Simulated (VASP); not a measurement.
# KCaI3 (Cmmm) in VASP: a series of runs

KCaI3 is run at these levels: HSE06, PBE; tasks: single point.

All numbers are computed with VASP 6.6.1; they aren't measurements. Logs are shortened: lines on timing, memory, paths and dates and some standing lists are left out, and cuts for length are marked.

### Step 1. The cell of the first run

The structure is orthorhombic, space group Cmmm (No. 65). The conventional cell has a = 8.511 Å, b = 8.858 Å, c = 6.141 Å, α = 90.00°, β = 90.00°, γ = 90.00°. K (site symmetry mmm) has 12 I at 4.26 to 4.43 Å and 8 Ca at 5.25 to 5.39 Å within 5.6 Å. Ca (site symmetry mmm) has 6 I at 3.07 Å within 4.0 Å. I (site symmetry mmm) has 2 Ca at 3.07 Å within 4.0 Å. I (site symmetry 2/m) has 2 Ca at 3.07 Å within 4.0 Å.

### Step 2. Single point, HSE06 (shear xy strain +4.0%)

The input, POSCAR:

```
KCaI3
1.0
    6.1410212709      0.1228204254      0.0000000000
    0.1228204254      6.1410212709      0.0000000000
    0.0000000000      0.0000000000      6.1410212709
K Ca I
1 1 3
Direct
    0.0000000000      0.0000000000      0.0000000000
    0.5000000000      0.5000000000      0.5000000000
    0.5000000000      0.5000000000      0.0000000000
    0.5000000000      0.0000000000      0.5000000000
    0.0000000000      0.5000000000      0.5000000000
```

The input, INCAR.step1:

```
ALGO = Normal
EDIFF = 1E-5
ENCUT = 520
GGA = PE
ISIF = 2
ISMEAR = 0
LASPH = True
LCHARG = False
LREAL = False
LWAVE = True
NBANDS = 28
NELM = 100
PREC = Accurate
SIGMA = 0.01
```

The input, INCAR.step2:

```
ALGO = Normal
EDIFF = 1E-7
ENCUT = 520
GGA = PE
HFSCREEN = 0.2079
ISIF = 2
ISMEAR = 0
ISTART = 1
LASPH = True
LCHARG = False
LHFCALC = True
LREAL = False
LWAVE = False
NBANDS = 28
NELM = 100
PREC = Accurate
PRECFOCK = Fast
SIGMA = 0.01
```

The input, KPOINTS:

```
k-points
0
Gamma
  2 2 2
```

Potentials or basis: VASP PAW PBE potentials, release 64 (K_sv, Ca_sv, I).

Command:

```console
$ cat potpaw_PBE.64/K_sv/POTCAR potpaw_PBE.64/Ca_sv/POTCAR potpaw_PBE.64/I/POTCAR > POTCAR
$ cp INCAR.step1 INCAR
$ mpirun -np 1 vasp_std > vasp.out
$ cp INCAR.step2 INCAR
$ mpirun -np 1 vasp_std > vasp.out
```

OUTCAR:

```text
EDIFF = 1E-7
   ENCUT = 520
   GGA = PE
   HFSCREEN = 0.2079
   ISIF = 2
   ISMEAR = 0
   ISTART = 1
   LASPH = True
   LHFCALC = True
   LREAL = False
   NELM = 100
   PREC = Accurate
   PRECFOCK = Fast

 ion  position               nearest neighbor table
   1  0.000  0.000  0.000-
   2  0.500  0.500  0.500-   3 3.07   3 3.07   5 3.07   4 3.07   4 3.07   5 3.07
   3  0.500  0.500  0.000-   2 3.07   2 3.07
   4  0.500  0.000  0.500-   2 3.07   2 3.07
   5  0.000  0.500  0.500-   2 3.07   2 3.07

  LATTYP: Found a base centered orthorhombic cell.
 ALAT       =     8.5110212568
 B/A-ratio  =     1.0408163265
 C/A-ratio  =     0.7215375318

  Lattice vectors:

 A1 = (  -0.1228204254,  -6.1410212709,   0.0000000000)
 A2 = (   6.1410212709,   0.1228204254,   0.0000000000)
 A3 = (   0.0000000000,   0.0000000000,   6.1410212709)

Analysis of symmetry for initial positions (statically):
=====================================================================
 Subroutine PRICEL returns:
 Original cell was already a primitive cell.

 Routine SETGRP: Setting up the symmetry group for a
 base centered orthorhombic supercell.

 Subroutine GETGRP returns: Found  8 space group operations
 (whereof  8 operations were pure point group operations)
 out of a pool of  8 trial point group operations.

The static configuration has the point symmetry D_2h.

Analysis of symmetry for dynamics (positions and initial velocities):
=====================================================================
 Subroutine PRICEL returns:
 Original cell was already a primitive cell.

 Routine SETGRP: Setting up the symmetry group for a
 base centered orthorhombic supercell.

 Subroutine GETGRP returns: Found  8 space group operations
 (whereof  8 operations were pure point group operations)
 out of a pool of  8 trial point group operations.

The dynamic configuration has the point symmetry D_2h.

 Subroutine INISYM returns: Found  8 space group operations
 (whereof  8 operations are pure point group operations),
 and found     1 'primitive' translations

----------------------------------------------------------------------------------------

                                     Primitive cell

  volume of cell :     231.4984

  direct lattice vectors                    reciprocal lattice vectors
     6.141021271  0.122820425  0.000000000     0.162904526 -0.003258091  0.000000000
     0.122820425  6.141021271  0.000000000    -0.003258091  0.162904526  0.000000000
     0.000000000  0.000000000  6.141021271     0.000000000  0.000000000  0.162839364

  length of vectors
     6.142249352  6.142249352  6.141021271     0.162937104  0.162937104  0.162839364

  position of ions in fractional coordinates (direct lattice)
     0.000000000  0.000000000  0.000000000
     0.500000000  0.500000000  0.500000000
     0.500000000  0.500000000  0.000000000
     0.500000000  0.000000000  0.500000000
     0.000000000  0.500000000  0.500000000

  ion indices of the primitive-cell ions
   primitive index   ion index
                 1           1
                 2           2
                 3           3
                 4           4
                 5           5

----------------------------------------------------------------------------------------

 KPOINTS: k-points

Automatic generation of k-mesh.
 Grid dimensions read from file:
 generate k-points for:    2    2    2

 Generating k-lattice:

  Cartesian coordinates                     Fractional coordinates (reciprocal lattice)
     0.081452263 -0.001629045  0.000000000     0.500000000  0.000000000  0.000000000
    -0.001629045  0.081452263  0.000000000     0.000000000  0.500000000  0.000000000
     0.000000000  0.000000000  0.081419682     0.000000000  0.000000000  0.500000000

  Length of vectors
     0.081468552  0.081468552  0.081419682

  Shift w.r.t. Gamma in fractional coordinates (k-lattice)
     0.000000000  0.000000000  0.000000000

 Subroutine IBZKPT returns following result:
 ===========================================

 Found      6 irreducible k-points:

 Following reciprocal coordinates:
            Coordinates               Weight
  0.000000  0.000000  0.000000      1.000000
  0.500000 -0.000000  0.000000      2.000000
  0.500000  0.500000  0.000000      1.000000
  0.000000  0.000000  0.500000      1.000000
  0.500000 -0.000000  0.500000      2.000000
  0.500000  0.500000  0.500000      1.000000
   k-points           NKPTS =      6   k-points in BZ     NKDIM =      8   number of bands    NBANDS=     28
   number of dos      NEDOS =    301   number of ions     NIONS =      5
   total plane-waves  NPLWV = 110592
   dimension x,y,z NGX =    48 NGY =   48 NGZ =   48
   dimension x,y,z NGXF=    96 NGYF=   96 NGZF=   96
   ions per type =               1   1   3
   NGX,Y,Z   is equivalent  to a cutoff of  12.99, 12.99, 12.99 a.u.
   NGXF,Y,Z  is equivalent  to a cutoff of  25.98, 25.98, 25.99 a.u.
 SYSTEM =  unknown system
   PREC   = accura    normal or accurate (medium, high low for compatibility)
   ISTART =      1    job   : 0-new  1-cont  2-samecut
   ICHARG =      0    charge: 1-file 2-atom 10-const
   ISPIN  =      1    spin polarized calculation?
   LNONCOLLINEAR =      F non collinear calculations
   LSORBIT =      F    spin-orbit coupling
   LASPH  =      T    aspherical Exc in radial PAW
   ENCUT  =  520.0 eV  38.22 Ry    6.18 a.u.  11.42 11.42 11.42*2*pi/ulx,y,z
   NELM   =    100;   NELMIN=  2; NELMDL=  0     # of ELM steps
   EDIFF  = 0.1E-06   stopping-criterion for ELM
   LREAL  =      F    real-space projection
   EDIFFG = 0.1E-05   stopping-criterion for IOM
   NSW    =      0    number of steps for IOM
   IBRION =     -1    ionic relax: 0-MD 1-quasi-New 2-CG
   NFREE  =      0    steps in history (QN), initial steepest desc. (CG)
   ISIF   =      2    stress and relaxation
   ISYM   =      3    0-nonsym 1-usesym 2-fastsym
   POTIM  = 0.5000    time-step for ionic-motion
   TEBEG  =    0.0;   TEEND  =   0.0 temperature during run
   PSTRESS=    0.0 pullay stress
   NELECT =      40.0000    total number of electrons
   NUPDOWN=      -1.0000    fix difference up-down
   EMIN   =  10.00;   EMAX   =-10.00  energy-range for DOS
   EFERMI =   0.00;   METHOD = LEGACY
   ISMEAR =     0;   SIGMA  =   0.01  broadening in eV -4-tet -1-fermi 0-gaus
   EFERMI_NEDOS =   21; number of points for ismear=-14 and -15
   IALGO  =     38    algorithm
   IMIX   =      1    mixing-type and parameters
     AMIX     =   0.40;   BMIX     =  1.00
     AMIX_MAG =   1.60;   BMIX_MAG =  1.00
  volume/ion in A,a.u.               =      46.30       312.45
  Fermi-wavevector in a.u.,A,eV,Ry     =   0.911826  1.723102 11.312255  0.831427
  Thomas-Fermi vector in A             =   2.036151
   LORBIT       =      0    0 simple, 1 ext, 2 COOP (PROOUT), +10 PAW based schemes
   GGA     = PE    functional components
   LHFCALC =     T    Hartree Fock is set to
   PRECFOCK=fast      Normal, Fast or Accurate (Low or Medium for compatibility)
   ENCUT4O =  -1.0   cutoff for four orbital integrals eV
   NKREDX  =     1    reduce k-point grid by
   NKREDY  =     1    reduce k-point grid by
   NKREDZ  =     1    reduce k-point grid by
   AEXX    =    0.2500 exact exchange contribution
   HFSCREEN=    0.2079 screening length (either q_TF or 0.3 A-1)
   HFSCREENC=   0.2079 screening length for correlation (either q_TF or 0.3 A-1)
   ENCUTFOCK=  -1.0 apply spherical cutoff to Coloumb kernel
   IVDW    =     0    specifies the selected vdW correction
   LEPSILON=     F    determine dielectric tensor
   LRPA    =     F    only Hartree local field effects (RPA)
 non-spin polarized calculation
 Gauss-broadening in eV      SIGMA  =   0.01
  energy-cutoff  :      520.00
  volume of cell :      231.50
 maximum number of plane-waves:      6250
 NGX is ok and might be reduce to    48
  NGX = 24; NGY = 24; NGZ = 24

 number of electron      40.0000006 magnetization

 Free energy of the ion-electron system (eV)
  ---------------------------------------------------
  ext. energy  EPLUGINS =         0.00000000
  ---------------------------------------------------
  free energy    TOTEN  =       -17.25340641 eV

  energy without entropy =      -17.25340641  energy(sigma->0) =      -17.25340641

 E-fermi :  -0.1052     XC(G=0):  -6.0190

 val. band max:       -0.1505913501   @ k =   0.5000   0.5000   0.5000
 cond. band min:       4.0249624943   @ k =   0.0000   0.0000   0.0000
 fundamental gap:      4.1755538444
 Fermi energy:        -0.1052114804

 k-point     1 :       0.0000    0.0000    0.0000
  band No.  band energies     occupation
      1     -43.2217      2.00000
      2     -32.5168      2.00000
      3     -22.7772      2.00000
      4     -22.7741      2.00000
      5     -22.7703      2.00000
      6     -14.6146      2.00000
[... 20 lines left out ...]
     27       6.0345      0.00000
     28       6.1504      0.00000

 k-point     2 :       0.5000   -0.0000    0.0000
  band No.  band energies     occupation
      1     -43.2218      2.00000
      2     -32.5168      2.00000
      3     -22.7785      2.00000
      4     -22.7738      2.00000
      5     -22.7711      2.00000
      6     -14.6179      2.00000
[... 20 lines left out ...]
     27       6.1306      0.00000
     28       7.3794      0.00000

 k-point     3 :       0.5000    0.5000    0.0000
  band No.  band energies     occupation
      1     -43.2219      2.00000
      2     -32.5168      2.00000
      3     -22.7793      2.00000
      4     -22.7735      2.00000
      5     -22.7726      2.00000
      6     -14.6173      2.00000
[... 20 lines left out ...]
     27       6.9833      0.00000
     28       7.0187      0.00000

 k-point     4 :       0.0000    0.0000    0.5000
  band No.  band energies     occupation
      1     -43.2218      2.00000
      2     -32.5168      2.00000
      3     -22.7769      2.00000
      4     -22.7766      2.00000
      5     -22.7699      2.00000
      6     -14.6180      2.00000
[... 20 lines left out ...]
     27       6.1304      0.00000
     28       7.3953      0.00000

 k-point     5 :       0.5000   -0.0000    0.5000
  band No.  band energies     occupation
      1     -43.2219      2.00000
      2     -32.5168      2.00000
      3     -22.7782      2.00000
      4     -22.7763      2.00000
      5     -22.7708      2.00000
      6     -14.6164      2.00000
[... 20 lines left out ...]
     27       6.9845      0.00000
     28       7.0140      0.00000

 k-point     6 :       0.5000    0.5000    0.5000
  band No.  band energies     occupation
      1     -43.2219      2.00000
      2     -32.5168      2.00000
      3     -22.7790      2.00000
      4     -22.7760      2.00000
      5     -22.7723      2.00000
      6     -14.6160      2.00000
[... 20 lines left out ...]
     27       6.6589      0.00000
     28       8.6114      0.00000

------------------------ aborting loop because EDIFF is reached ----------------------------------------

  FORCE on cell =-STRESS in cart. coord.  units (eV):
  Direction    XX          YY          ZZ          XY          YZ          ZX
  --------------------------------------------------------------------------------------
  -------------------------------------------------------------------------------------
  Total        0.4167918      0.4167918      0.4086887     -0.2939497      0.0000000      0.0000000
  in kB        2.8845741      2.8845741      2.8284931     -2.0343960      0.0000000      0.0000000
  external PRESSURE =       2.8658804 kB  Pullay stress =       0.0000000 kB

 VOLUME and BASIS-vectors are now :
 -----------------------------------------------------------------------------
  energy-cutoff  :      520.00
  volume of cell :      231.50
      direct lattice vectors                 reciprocal lattice vectors
     6.141021271  0.122820425  0.000000000     0.162904526 -0.003258091  0.000000000
     0.122820425  6.141021271  0.000000000    -0.003258091  0.162904526  0.000000000
     0.000000000  0.000000000  6.141021271     0.000000000  0.000000000  0.162839364

 POSITION                                       TOTAL-FORCE (eV/Angst)
 -----------------------------------------------------------------------------------
      0.00000      0.00000      0.00000         0.000000      0.000000      0.000000
      3.13192      3.13192      3.07051         0.000000      0.000000      0.000000
      3.13192      3.13192      0.00000        -0.000000      0.000000      0.000000
      3.07051      0.06141      3.07051        -0.000000      0.000000      0.000000
      0.06141      3.07051      3.07051         0.000000      0.000000      0.000000
 -----------------------------------------------------------------------------------
    total drift:                                0.000001      0.000001     -0.000000

  FREE ENERGIE OF THE ION-ELECTRON SYSTEM (eV)
  ---------------------------------------------------
  free  energy   TOTEN  =       -17.2534064129 eV

  energy  without entropy=      -17.2534064129  energy(sigma->0) =      -17.25340641
```

Run time: 4.8 min. Hardware: 1 thread of Intel Xeon Platinum 8488C (Sapphire Rapids), shared host; peak memory 0.46 GiB.

What came out:

```
Free energy            : -17.2534 eV
Pressure               : 0.3 GPa
Band gap on the k mesh : 4.18 eV (least direct gap 4.46 eV)
```

Stress tensor (GPa, compression positive):
```
 0.29 -0.20  0.00
-0.20  0.29  0.00
 0.00  0.00  0.28
```

Caveat: the k points lie up to 0.51 Å⁻¹ apart; the cell differs from its parent crystal (shear xy strain +4.0%); the PAW data sets were made with another functional, which shifts forces and pressure a little; spin-orbit coupling is left out, which moves the levels of the heavy elements. A k mesh can miss the band edges.

(Part 1 of 2 ends here.)
